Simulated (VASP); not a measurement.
Input:

```yaml
crystal:
  lattice:
    - [3.87459, 0.00000, 0.00000]
    - [-1.93729, 3.35549, 0.00000]
    - [0.00000, 0.00000, 4.80553]
  atoms:
    - { symbol: Ca, position: [0.00000, 0.00000, 0.00000] }
    - { symbol: Si, position: [0.66667, 0.33333, 0.58622] }
    - { symbol: Si, position: [0.33333, 0.66667, 0.41378] }
```

All values below come from PBEsol GGA, VASP's PBE PAW potentials (set 64) (plane waves; VASP). Settings: 400 eV cut-off, 10×10×7 Γ-centred mesh, tetrahedra with Blöchl corrections, potentials Ca_sv Si.

Question: Tabulate the total density of states (states/eV per cell) against energy (eV; zero at the valence-band maximum or, without a gap, the Fermi level).

Answer: 
(E (eV), DOS (states/eV)): (-9.92, 0.76); (-9.72, 0.85); (-9.41, 1.67); (-9.21, 0.64); (-9.01, 0.41); (-8.81, 0.45); (-8.51, 0.00); (-8.30, 0.00); (-8.10, 0.00); (-7.90, 0.85); (-7.60, 1.12); (-7.40, 0.83); (-7.20, 0.62); (-6.99, 0.55); (-6.69, 0.50); (-6.49, 0.47); (-6.29, 0.43); (-6.09, 0.43); (-5.78, 0.66); (-5.58, 0.85); (-5.38, 0.56); (-5.18, 0.49); (-4.88, 0.69); (-4.67, 0.73); (-4.47, 1.02); (-4.27, 1.59); (-3.97, 1.30); (-3.77, 1.46); (-3.57, 1.80); (-3.37, 2.05); (-3.06, 2.67); (-2.86, 1.88); (-2.66, 1.04); (-2.46, 0.91); (-2.15, 1.09); (-1.95, 1.03); (-1.75, 1.14); (-1.55, 1.06); (-1.25, 1.34); (-1.05, 1.44); (-0.84, 1.01); (-0.64, 0.65); (-0.34, 0.42); (-0.14, 0.49); (0.06, 0.59); (0.26, 0.72); (0.57, 0.89); (0.77, 1.06); (0.97, 1.70); (1.17, 2.85); (1.47, 2.15); (1.68, 2.89); (1.88, 2.24); (2.08, 3.55); (2.38, 3.70); (2.58, 2.96); (2.79, 4.53); (2.99, 4.00)Only 13 bands were computed, so the upper end of the curve can be too low where higher bands are missing; it is cut at 3 eV, above which the computed bands run out.
Within 2 eV below the Fermi level the largest weight inside VASP's projection spheres is Si p, then Ca d.

The structure comes from a computed database's CaSi2 entry (P-3m1); how it stands against other phases isn't given here. It was relaxed first.
